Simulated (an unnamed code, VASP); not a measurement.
# Cross-check of H18C11O9 (amorphous polycarbonate of ethylene at 300 K) between VASP and the unnamed code, part 2 of 2

One calculation is typed for both programs; each brings its own data sets. How far apart do they land? Of the first pair: The structure shown is the start of the unnamed-code relaxation below; VASP solves that cell, so the two are compared at the walk's first step.

VASP 6.6.1 and the unnamed code.

So far. Step 3 (VASP: single point, LDA, start cell, pair 1): The run ends at a pressure of 18.45 GPa, with forces up to 5.2 eV/Å.

## (4) Differences

Known differences besides the potentials themselves: the two LDA forms differ slightly; fixed occupations in the unnamed code, narrow Gaussian smearing in VASP; the cutoff is 420 eV in the unnamed code and 520 eV in VASP (PREC = Accurate, projectors in real space); VASP's log shows a relativistic correction to its local exchange, the unnamed code's none. Total energies have different zeros and are not compared.

Forces on 7 of the 152 atoms, those with the largest forces and the largest differences (eV/Å; atoms numbered as in POSCAR):

| atom | unnamed code x, y, z | VASP x, y, z |
| --- | --- | --- |
| O49 | -2.760, -0.552, -3.380 | -3.260, -0.651, -4.002 |
| O52 | -3.767, 1.991, 0.809 | -4.443, 2.356, 0.952 |
| O55 | 3.280, 2.852, -0.294 | 3.884, 3.371, -0.344 |
| O58 | 2.470, -3.444, -0.826 | 2.924, -4.088, -0.972 |
| O61 | 0.246, 4.168, 1.242 | 0.323, 4.930, 1.479 |
| O67 | -1.050, -0.659, 4.137 | -1.240, -0.788, 4.916 |
| O76 | 1.677, -3.956, -0.424 | 1.991, -4.694, -0.492 |

The forces differ by 167 meV/Å r.m.s., which is 14.0 % of the r.m.s. force of 1.191 eV/Å (both taken over all components).

## (5) the unnamed code: relaxation, LDA

This run makes the geometry at which the two programs are then compared.

The structure compared here is the end of the unnamed-code relaxation.

This is the run of step 2 again, met here at its other cell.

## (6) VASP: single point, LDA, relaxed atoms in a fixed cell, pair 2

The same cell, functional (in two slightly different forms) and mesh now go to VASP, with its own data sets.

Input file INCAR:

```
SYSTEM = H18C11O9
PREC = Accurate
ENCUT = 600
EDIFF = 1E-06
NELM = 120
ISMEAR = 0
SIGMA = 0.01
LREAL = Auto
ALGO = Normal
GGA = CA
NBANDS = 338
LORBIT = 11
LWAVE = .FALSE.
LCHARG = .FALSE.
ISIF = 2
LASPH = .TRUE.
GGA_COMPAT = .FALSE.
EFERMI = MIDGAP
```

Input file POSCAR:

```
H18C11O9
1.0
   10.5774100000      0.1063500000     -0.1699500000
    0.1063500000     10.3806400000      0.1156600000
   -0.1699500000      0.1156600000     10.8924300000
C O H
44 36 72
Direct
    0.0859000000      0.5317200000      0.8740400000
    0.0128300000      0.3524400000      0.7709700000
    0.9280200000      0.1959600000      0.6476000000
    0.9475000000      0.1416700000      0.5252300000
    0.0949600000      0.0221800000      0.4244100000
    0.2542900000      0.9160700000      0.3248500000
    0.2813900000      0.0113400000      0.2259600000
    0.3801600000      0.1962300000      0.2945600000
    0.5042500000      0.3716300000      0.3541300000
    0.6200900000      0.3740300000      0.4374400000
    0.7417600000      0.3945400000      0.3719700000
    0.3460300000      0.7374700000      0.5624500000
    0.3612800000      0.7576300000      0.7743300000
    0.3367800000      0.7779000000      0.9867900000
    0.4004100000      0.6825500000      0.0752800000
    0.5174300000      0.7101400000      0.2569700000
    0.6199100000      0.7396400000      0.4443300000
    0.7470000000      0.7794100000      0.4036700000
    0.7292300000      0.9996800000      0.3393200000
    0.6559700000      0.0421600000      0.1396400000
    0.5760200000      0.9778200000      0.0454000000
    0.6391000000      0.8580600000      0.9986800000
    0.7219500000      0.9532800000      0.7175400000
    0.5421900000      0.0675200000      0.6552900000
    0.3695300000      0.1952300000      0.5962100000
    0.3052700000      0.3170900000      0.6301200000
    0.4439300000      0.4687200000      0.7106300000
    0.6170000000      0.5915300000      0.7703100000
    0.7325200000      0.5084000000      0.7906700000
    0.8740300000      0.5957200000      0.6551400000
[... 116 atom lines left out ...]
    0.9704800000      0.0379000000      0.8994200000
    0.1155200000      0.8085700000      0.7963900000
    0.0127200000      0.9154300000      0.7127700000
    0.2629600000      0.9930800000      0.8434300000
    0.2396900000      0.9727400000      0.6821000000
    0.1601700000      0.0994000000      0.7563300000
```

Input file KPOINTS:

```
Automatic mesh
0
Gamma
1 1 1
0 0 0
```

The projector-augmented-wave data sets are C, O and H (LDA family, release 64).

Command:

```console
export OMP_NUM_THREADS=4
mpirun -np 1 vasp_gam
```

Numbers of over 12 decimals in the logs are rounded to 6 here.

Output:

```text
[... set-up lines as in an earlier step ...]
 entering main loop
       N       E                     dE             d eps       ncg     rms          rms(c)
DAV:   1     0.372980912071E+04    0.37298E+04   -0.28985E+05   684   0.151E+03
DAV:   2    -0.679117605468E+03   -0.44089E+04   -0.41370E+04   830   0.344E+02
DAV:   3    -0.104493528141E+04   -0.36582E+03   -0.36209E+03   832   0.996E+01
DAV:   4    -0.105253976301E+04   -0.76045E+01   -0.75704E+01   848   0.156E+01
[...]
DAV:  16    -0.975273683451E+03    0.13925E-04   -0.15213E-05   840   0.203E-02    0.565E-03
DAV:  17    -0.975273681380E+03    0.20707E-05   -0.16559E-05   832   0.130E-02    0.387E-03
DAV:  18    -0.975273681231E+03    0.14933E-06   -0.35143E-06   752   0.471E-03
   1 F= -.97527368E+03 E0= -.97527368E+03  d E =0.000000E+00
```

Hardware: 1 × NVIDIA H100 80GB HBM3 (shared with other runs) with 1 MPI rank × 4 threads of AMD EPYC 7R13 (Zen 3), shared host.

Parts of OUTCAR (step 6):

```text
  FREE ENERGIE OF THE ION-ELECTRON SYSTEM (eV)
  ---------------------------------------------------
  free  energy   TOTEN  =      -975.2736812312 eV

  energy  without entropy=     -975.2736812312  energy(sigma->0) =     -975.27368123
```

The run ends at a pressure of 2.35 GPa, with forces up to 0.62 eV/Å.

## (7) Comparison

What differs besides the data sets and the points named for the pairs above, as far as they apply: the cutoff is 420 eV in the unnamed code and 600 eV in VASP (PREC = Accurate, projectors in real space). Total energies have different zeros and are not compared.

The two programs side by side:

| quantity | unnamed code | VASP | difference |
| --- | --- | --- | --- |
| pressure (GPa) | 1.57 | 2.35 | -0.78 |
| gap on the k mesh (eV) | 5.691 | 5.677 | +0.014 |

Forces on 7 of the 152 atoms, those with the largest forces and the largest differences (eV/Å; atoms numbered as in POSCAR):

| atom | unnamed code x, y, z | VASP x, y, z |
| --- | --- | --- |
| O46 | -0.009, -0.003, 0.010 | -0.263, -0.210, 0.472 |
| O55 | 0.018, 0.008, 0.002 | 0.463, 0.386, -0.029 |
| O58 | 0.003, 0.003, -0.002 | 0.391, -0.428, -0.140 |
| O61 | 0.001, 0.018, -0.003 | 0.030, 0.592, 0.114 |
| O67 | -0.006, -0.003, 0.012 | -0.161, -0.095, 0.572 |
| O70 | -0.003, 0.006, 0.004 | 0.029, 0.493, 0.312 |
| O76 | 0.023, -0.039, -0.009 | 0.248, -0.531, -0.202 |

The forces differ by 122 meV/Å r.m.s., where the r.m.s. force is 0.009 eV/Å in the unnamed code and 0.124 eV/Å in VASP: the atoms lie near their places of rest in the unnamed code, so a percentage would say little (all taken over all components). A gap on the mesh is an upper bound, since the band edges may lie between its points.

## (8) Outcome

```
r.m.s. force difference (single point, LDA, start cell, pair 1)                    : 14 % of the r.m.s. force
r.m.s. force difference (single point, LDA, relaxed atoms in a fixed cell, pair 2) : 122 meV/Å
difference in pressure (single point, LDA, relaxed atoms in a fixed cell, pair 2)  : -0.78 GPa
```

In words: The r.m.s. force difference is 122 meV/Å (single point, LDA, relaxed atoms in a fixed cell, pair 2), beyond the 12 meV/Å picked in this series as the mark of a large difference. What causes the difference of the single point, LDA, start cell, pair 1 pair stays open here. What causes the difference of the single point, LDA, relaxed atoms in a fixed cell, pair 2 pair stays open here. How closely two codes agree says nothing of how well the functional describes the real material.

[Lines on the potential files, build, host, timing and source positions are cut from VASP's logs without a mark.]

[Logs are printed without paths, hosts, clocks, repeated set-up lines and the standing remarks that a program may print on its own settings, such as how far it seeks lower states.]

[Hosts, paths, dates, database ids (printed as entryN), source tags and the programs' standing remarks are cut or masked in the printed files.]

[VASP runs that did not converge can be left out without a line of their own.]
